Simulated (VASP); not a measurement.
Method: revPBE GGA, VASP's PBE PAW potentials (set 64) (plane waves; VASP). For the first row: Numerical set-up: 520 eV cut-off, 6×6×6 Γ-centred mesh, Gaussian smearing of 0.050 eV, potentials Cs_sv I.

```
system           energy (eV/atom)
---------------  ----------------
CsI (CsCl type)           -2.5466
Cs atom                   -0.1606
I atom                    -0.2425
```

Atoms are spin-polarised in a large box without symmetry, with the spin fixed by Hund's rule, and may not be in the lowest state of each functional; no zero-point energy is added.  Spin-orbit coupling is left out, which shifts such energies by up to tenths of an eV for the heavy elements here.

Task: What is the cohesive energy per atom of CsI?

Result: The references average (1×(-0.1606) + 1×(-0.2425))/2 = -0.2016 eV, so the cohesive energy is -0.2016 − (-2.5466) = 2.345 eV/atom. Measured: 2.760 eV/atom at 0 K (as given by CRC Handbook of Chemistry and Physics, Standard Thermodynamic Properties of Chemical Substances; atomisation enthalpy at 298 K (2.746) less the gas atoms' H298-H0 (0.064), plus the solid's thermal (0.068) and zero-point (0.009) energy from a Debye model with theta = 96 K fitted to S(298) = 123.1 J/(mol K); atoms in their measured spin-orbit ground levels; the uncertainty is an estimate of this correction alone).
